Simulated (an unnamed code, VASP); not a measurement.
# MgH (linear Mg-H chain): VASP beside the unnamed code, part 2 of 2

Aim: how closely do two programs agree when they are given the same cell, functional and k mesh? The structure shown is the end of the unnamed-code relaxation below.

VASP 6.6.1 and the unnamed code.

So far: Set-up; the unnamed code: relaxation, PBE.

### Step 3. VASP: single point, PBE

Level of this step: VASP Kohn-Sham DFT of a periodic cell, PBE, VASP PAW PBE potentials, recommended, spin-polarised from a ferromagnetic start; plane waves and PAW (Mg, H) (VASP).

The same cell, functional, mesh and smearing now go to VASP, with its own data sets.

Lines of VASP's logs that name or quote its potential files are left out.

Input file INCAR:

```
SYSTEM = MgH
PREC = Accurate
ENCUT = 520
EDIFF = 1E-6
ISMEAR = -1
SIGMA = 0.05
LREAL = .False.
LASPH = .True.
NELM = 150
ALGO = Normal
ISIF = 2
LWAVE = .False.
LCHARG = .False.
ISPIN = 2
MAGMOM = 0.5 0
LORBIT = 11
GGA = PE
NBANDS = 12
```

Input file POSCAR:

```
MgH
1.0
    7.5000000000      0.0000000000      0.0000000000
    0.0000000000      7.5000000000      0.0000000000
    0.0000000000      0.0000000000      4.0226102247
Mg H
1 1
Direct
    0.5000000000      0.5000000000      0.0000000000
    0.5000000000      0.5000000000      0.5000000000
```

Input file KPOINTS:

```
regular mesh
0
Gamma
  1 1 24
  0 0 0
```

PAW data sets: Mg and H (PBE family, release 64).

Launch:

```sh
$ mpirun -np 1 vasp_std > vasp.out
```

Numbers of over 12 decimals in the logs are rounded to 6 here.

Log:

```text
[banner, memory and clock lines left out]
POSCAR found type information on POSCAR MgH
 POSCAR found :  2 types and       2 ions
 LDA part: xc-table for (Slater+PW92), standard interpolation
 POSCAR, INCAR and KPOINTS ok, starting setup
 FFT: planning ... GRIDC
 FFT: planning ... GRID_SOFT
 FFT: planning ... GRID
 WAVECAR not read
 entering main loop
N       E                     dE             d eps       ncg     rms          rms(c)
DAV:   1     0.334199134559E+01    0.33420E+01   -0.48089E+02   624   0.970E+01
DAV:   2    -0.323845128399E+01   -0.65804E+01   -0.60038E+01   776   0.251E+01
DAV:   3    -0.388989786859E+01   -0.65145E+00   -0.64946E+00   768   0.790E+00
DAV:   4    -0.389888439519E+01   -0.89865E-02   -0.89861E-02   748   0.102E+00
DAV:   5    -0.389904949864E+01   -0.16510E-03   -0.16510E-03   836   0.138E-01    0.349E+00
DAV:   6    -0.333184324590E+01    0.56721E+00   -0.74132E-01   700   0.168E+00    0.151E+00
DAV:   7    -0.321585415872E+01    0.11599E+00   -0.75614E-01   672   0.182E+00    0.496E-01
DAV:   8    -0.322207758574E+01   -0.62234E-02   -0.33148E-02   660   0.536E-01    0.284E-01
DAV:   9    -0.322063504430E+01    0.14425E-02   -0.27495E-03   672   0.184E-01    0.117E-01
DAV:  10    -0.322067028033E+01   -0.35236E-04   -0.34136E-03   636   0.149E-01    0.458E-02
DAV:  11    -0.322104698857E+01   -0.37671E-03   -0.60218E-04   640   0.825E-02    0.233E-02
DAV:  12    -0.322142503365E+01   -0.37805E-03   -0.43484E-04   640   0.812E-02    0.112E-02
DAV:  13    -0.322144960611E+01   -0.24572E-04   -0.10375E-04   652   0.437E-02    0.635E-03
DAV:  14    -0.322153101028E+01   -0.81404E-04   -0.80778E-05   640   0.411E-02    0.275E-03
DAV:  15    -0.322153137685E+01   -0.36657E-06   -0.57821E-05   636   0.369E-02    0.125E-03
DAV:  16    -0.322153206979E+01   -0.69294E-06   -0.28636E-05   640   0.271E-02    0.807E-04
DAV:  17    -0.322153207112E+01   -0.13328E-08   -0.26878E-05   640   0.251E-02    0.344E-04
DAV:  18    -0.322152855619E+01    0.35149E-05   -0.15756E-05   640   0.179E-02    0.161E-04
DAV:  19    -0.322152850508E+01    0.51114E-07   -0.80157E-06   636   0.115E-02
   1 F= -.32215285E+01 E0= -.32184566E+01  d E =-.614377E-02  mag=     0.0000
```

Parts of OUTCAR (step 3):

```text
 ion  position               nearest neighbor table
   1  0.500  0.500  0.000-   2 2.01   2 2.01
   2  0.500  0.500  0.500-   1 2.01   1 2.01

The overall configuration has the point symmetry D_4h.

----------------------------------------------------------------------------------------

  volume of cell :     226.2718

  direct lattice vectors                    reciprocal lattice vectors
     7.500000000  0.000000000  0.000000000     0.133333333  0.000000000  0.000000000
     0.000000000  7.500000000  0.000000000     0.000000000  0.133333333  0.000000000
     0.000000000  0.000000000  4.022610225     0.000000000  0.000000000  0.248594804

 Following reciprocal coordinates:
            Coordinates               Weight
  0.000000  0.000000  0.000000      1.000000
  0.000000  0.000000  0.041667      2.000000
  0.000000  0.000000  0.083333      2.000000
  0.000000  0.000000  0.125000      2.000000
  0.000000  0.000000  0.166667      2.000000
  0.000000  0.000000  0.208333      2.000000
  0.000000  0.000000  0.250000      2.000000
  0.000000  0.000000  0.291667      2.000000
  0.000000  0.000000  0.333333      2.000000
  0.000000  0.000000  0.375000      2.000000
  0.000000  0.000000  0.416667      2.000000
  0.000000  0.000000  0.458333      2.000000
  0.000000  0.000000  0.500000      1.000000
   k-points           NKPTS =     13   k-points in BZ     NKDIM =     13   number of bands    NBANDS=     12
   number of dos      NEDOS =    301   number of ions     NIONS =      2
   total plane-waves  NPLWV =  94080
[...]
3       0.6996      0.00000
      4       0.6996      0.00000
      5       1.7818      0.00000
      6       2.3888      0.00000
      7       2.3888      0.00000
      8       2.5864      0.00000
      9       3.0003      0.00000
     10       4.1239      0.00000
     11       4.6502      0.00000
     12       5.2466      0.00000

 k-point    13 :       0.0000    0.0000    0.5000
  band No.  band energies     occupation
      1      -5.9551      1.00000
      2      -2.9702      1.00000
      3       0.7719      0.00000
      4       0.7719      0.00000
      5       1.9882      0.00000
      6       2.2860      0.00000
      7       2.2860      0.00000
      8       2.3476      0.00000
      9       3.1371      0.00000
     10       3.9556      0.00000
     11       4.7409      0.00000
     12       5.6468      0.00000
 Fermi energy:        -1.6857933976

 spin component 2

 k-point     1 :       0.0000    0.0000    0.0000
  band No.  band energies     occupation
      1      -7.0117      1.00000
      2      -0.9357      0.00000
      3      -0.8108      0.00000
      4      -0.8108      0.00000
      5       1.2060      0.00000
      6       1.5572      0.00000
      7       3.0092      0.00000
      8       3.2384      0.00000
      9       3.3647      0.00000
     10       3.3647      0.00000
     11       4.1857      0.00000
     12       7.3048      0.00000

 k-point     2 :       0.0000    0.0000    0.0417
  band No.  band energies     occupation
      1      -6.9991      1.00000
      2      -0.9450      0.00000
      3      -0.7961      0.00000
      4      -0.7961      0.00000
      5       1.2218      0.00000
      6       1.4599      0.00000
      7       3.0247      0.00000
      8       3.2897      0.00000
      9       3.3802      0.00000
     10       3.3802      0.00000
     11       4.2796      0.00000
     12       7.3145      0.00000

 k-point     3 :       0.0000    0.0000    0.0833
  band No.  band energies     occupation
      1      -6.9617      1.00000
      2      -0.9790      0.00000
      3      -0.7519      0.00000
      4      -0.7519      0.00000
      5       1.2334      0.00000
      6       1.2693      0.00000
      7       3.0709      0.00000
      8       3.3990      0.00000
      9       3.4266      0.00000
     10       3.4266      0.00000
     11       4.5439      0.00000
     12       6.8923      0.00000

 k-point     4 :       0.0000    0.0000    0.1250
  band No.  band energies     occupation
      1      -6.9002      1.00000
      2      -1.0550      0.00000
      3      -0.6785      0.00000
      4      -0.6785      0.00000
      5       0.9881      0.00000
      6       1.3484      0.00000
      7       3.1479      0.00000
      8       3.5035      0.00000
      9       3.5035      0.00000
     10       3.5214      0.00000
     11       4.9219      0.00000
     12       6.2635      0.00000

 k-point     5 :       0.0000    0.0000    0.1667
  band No.  band energies     occupation
      1      -6.8160      1.00000
      2      -1.1958      0.00006
      3      -0.5763      0.00000
      4      -0.5763      0.00000
      5       0.8036      0.00000
      6       1.4589      0.00000
      7       3.2551      0.00000
      8       3.6098      0.00000
      9       3.6098      0.00000
     10       3.6528      0.00000
     11       5.3259      0.00000
     12       5.6491      0.00000

------------------------ aborting loop because EDIFF is reached ----------------------------------------

  FORCE on cell =-STRESS in cart. coord.  units (eV):
  Direction    XX          YY          ZZ          XY          YZ          ZX
  --------------------------------------------------------------------------------------
  augment     0.09195     0.09195     0.01237     0.00000     0.00000    -0.00000
  -------------------------------------------------------------------------------------
  Total       -0.2610424     -0.2610424     -0.0042801      0.0000000      0.0000000      0.0000000
  in kB       -1.8483796     -1.8483796     -0.0303066      0.0000000      0.0000000      0.0000000
  external PRESSURE =      -1.2423552 kB  Pullay stress =       0.0000000 kB

 VOLUME and BASIS-vectors are now :
 -----------------------------------------------------------------------------
  energy-cutoff  :      520.00
  volume of cell :      226.27
      direct lattice vectors                 reciprocal lattice vectors
     7.500000000  0.000000000  0.000000000     0.133333333  0.000000000  0.000000000
     0.000000000  7.500000000  0.000000000     0.000000000  0.133333333  0.000000000
     0.000000000  0.000000000  4.022610225     0.000000000  0.000000000  0.248594804

 POSITION                                       TOTAL-FORCE (eV/Angst)
 -----------------------------------------------------------------------------------
      3.75000      3.75000      0.00000         0.000000      0.000000      0.000000
      3.75000      3.75000      2.01131         0.000000      0.000000      0.000000
 -----------------------------------------------------------------------------------
    total drift:                                0.000000     -0.000000      0.000000

  FREE ENERGIE OF THE ION-ELECTRON SYSTEM (eV)
  ---------------------------------------------------
  free  energy   TOTEN  =        -3.2215285051 eV

  energy  without entropy=       -3.2153847353  energy(sigma->0) =       -3.21845662

 total charge
# of ion       s       p       d       tot
------------------------------------------
    1        0.288   0.053   0.006   0.347
    2        0.497   0.004   0.000   0.501
--------------------------------------------------
tot          0.785   0.057   0.006   0.849

 magnetization (x)
# of ion       s       p       d       tot
------------------------------------------
    1        0.000   0.000   0.000   0.000
    2        0.000   0.000   0.000   0.000
--------------------------------------------------
tot          0.000   0.000   0.000   0.000

[... 8 further parts left out ...]
```

### Step 4. Comparison

Known differences besides the potentials themselves: the data sets hold 11 valence electrons in the unnamed code (on its default PAW (the set named soft_2) files) and 3 in VASP; the cutoff is 420 eV in the unnamed code and 520 eV in VASP; the unnamed code's pressure holds a Pulay correction, VASP's none. Total energies have different zeros and are not compared.

Both answers:

```
      quantity  unnamed  VASP  difference
pressure (GPa)   -0.11  -0.12       +0.01
```

### Step 5. Outcome

- difference in pressure (single point, PBE): 0.0099 GPa

In words: The difference in pressure is 0.0099 GPa (single point, PBE), within the 1 GPa picked in this series as the mark of a large difference. The data sets hold unlike numbers of valence electrons (11 in the unnamed code and 3 in VASP), so part of the differences may come from the potentials. 1 further pair of this series is not shown here. Such differences can come from data sets, numerical settings and the points named under the comparisons, not from the functional's error against experiment.

[Lines on the potential files, build, host, timing and source positions are cut from VASP's logs without a mark.]

[Logs are printed without paths, hosts, clocks, repeated set-up lines and the standing remarks that a program may print on its own settings, such as how far it seeks lower states.]

[Hosts, paths, dates, database ids (printed as entryN), source tags and the programs' standing remarks are cut or masked in the printed files.]

[VASP runs that did not converge can be left out without a line of their own.]
